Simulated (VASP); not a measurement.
Level of theory: PBEsol GGA, VASP's PBE PAW potentials (set 64) (plane waves; VASP).

Input for VASP

### POSCAR
```
C
1
    2.5654673305     0.0000000000     0.0000000000
    0.0000000000     2.5654673305     0.0000000000
    0.0000000000     0.0000000000     3.5355397700
C
4
Direct
  0.0000000000   0.0000000000   0.0000000000
  0.5000000000   0.0000000000   0.2500000000
  0.5000000000   0.5000000000   0.5000000000
  0.0000000000   0.5000000000   0.7500000000
```

**INCAR**
```
ALGO = Normal
EDIFF = 1E-6
EDIFFG = -0.01
ENCUT = 620
GGA = PS
IBRION = 2
ISIF = 3
ISMEAR = 0
LASPH = T
LATTICE_CONSTRAINTS = .FALSE. .FALSE. .TRUE.
LCHARG = F
LREAL = F
LWAVE = F
NELM = 100
NSW = 30
PREC = Accurate
SIGMA = 0.05
SYSTEM = C
```

### KPOINTS
```
Regular mesh
0
G
 9 9 6
0 0 0
```

POTCAR, in this order: C (PBE.64 set). Program: vasp_std.

Output of the run:

### OUTCAR
```
 ion  position               nearest neighbor table
   1  0.000  0.000  0.000-   2 1.56   4 1.56   4 1.56   2 1.56
   2  0.500  0.000  0.250-   1 1.56   3 1.56   3 1.56   1 1.56
   3  0.500  0.500  0.500-   2 1.56   4 1.56   2 1.56   4 1.56
   4  0.000  0.500  0.750-   1 1.56   3 1.56   1 1.56   3 1.56
  LATTYP: Found a simple tetragonal cell.
 ALAT       =     2.5654673305
 C/A-ratio  =     1.3781269900
 Subroutine PRICEL returns following result:
  LATTYP: Found a body centered tetragonal cell.
 ALAT       =     2.5654673305
 C/A-ratio  =     1.3781269900
 Subroutine GETGRP returns: Found 16 space group operations
The static configuration has the point symmetry D_2d.
 The point group associated with its full space group is D_4h.
The dynamic configuration has the point symmetry D_2d.
 Subroutine INISYM returns: Found 16 space group operations
 Subroutine IBZKPT returns following result:
 Found     60 irreducible k-points:

 Following reciprocal coordinates:
            Coordinates               Weight
  0.000000  0.000000  0.000000      1.000000
  0.111111  0.000000  0.000000      4.000000
  0.222222  0.000000  0.000000      4.000000
...
```

File OSZICAR:
```
       N       E                     dE             d eps       ncg     rms          rms(c)
DAV:   1     0.398482692529E+02    0.39848E+02   -0.99649E+03  1440   0.153E+03
DAV:   2    -0.369239106586E+02   -0.76772E+02   -0.70500E+02  2080   0.230E+02
DAV:   3    -0.396450979817E+02   -0.27212E+01   -0.27048E+01  1860   0.418E+01
DAV:   4    -0.396704628550E+02   -0.25365E-01   -0.25338E-01  1852   0.443E+00
DAV:   5    -0.396709379279E+02   -0.47507E-03   -0.47497E-03  1792   0.536E-01    0.759E+00
DAV:   6    -0.387639177884E+02    0.90702E+00   -0.59761E-01  1652   0.607E+00    0.448E+00
DAV:   7    -0.384463853112E+02    0.31753E+00   -0.68830E-01  1608   0.666E+00    0.898E-01
DAV:   8    -0.384470386129E+02   -0.65330E-03   -0.12689E-02  1796   0.960E-01    0.356E-02
DAV:   9    -0.384470787605E+02   -0.40148E-04   -0.11745E-04  1752   0.104E-01    0.230E-02
DAV:  10    -0.384470957363E+02   -0.16976E-04   -0.13353E-05  1812   0.373E-02    0.320E-03
DAV:  11    -0.384470953868E+02    0.34949E-06   -0.54368E-07  1260   0.606E-03
   1 F= -.38447095E+02 E0= -.38447095E+02  d E =-.384471E+02
```

**OUTCAR**
```
------------------------ aborting loop because EDIFF is reached ----------------------------------------
  FORCE on cell =-STRESS in cart. coord.  units (eV):
  Direction    XX          YY          ZZ          XY          YZ          ZX
  --------------------------------------------------------------------------------------
  Total       -3.2701922     -3.2701922     -0.0013826      0.0000000      0.0000000      0.0000000
  in kB     -225.1620331   -225.1620331     -0.0951983      0.0000000      0.0000000      0.0000000
  external PRESSURE =    -150.1397549 kB  Pullay stress =       0.0000000 kB
  volume of cell :       23.27
      direct lattice vectors                 reciprocal lattice vectors
     2.565467331  0.000000000  0.000000000     0.389792529  0.000000000  0.000000000
     0.000000000  2.565467331  0.000000000     0.000000000  0.389792529  0.000000000
     0.000000000  0.000000000  3.535539770     0.000000000  0.000000000  0.282842243
 POSITION                                       TOTAL-FORCE (eV/Angst)
 -----------------------------------------------------------------------------------
      0.00000      0.00000      0.00000        -0.000000      0.000000     -0.000000
      1.28273      0.00000      0.88388        -0.000000      0.000000     -0.000000
      1.28273      1.28273      1.76777         0.000000     -0.000000      0.000000
      0.00000      1.28273      2.65165         0.000000     -0.000000      0.000000
 -----------------------------------------------------------------------------------
    total drift:                                0.000000      0.000000     -0.000000
  FREE ENERGIE OF THE ION-ELECTRON SYSTEM (eV)
  ---------------------------------------------------
  free  energy   TOTEN  =       -38.4470953868 eV

  energy  without entropy=      -38.4470953868  energy(sigma->0) =      -38.44709539

 reached required accuracy - stopping structural energy minimisation
```
(Selected blocks of OUTCAR.)

The compound is C in the diamond structure. This cell is a film held at an in-plane strain of +2 % and +2 %.
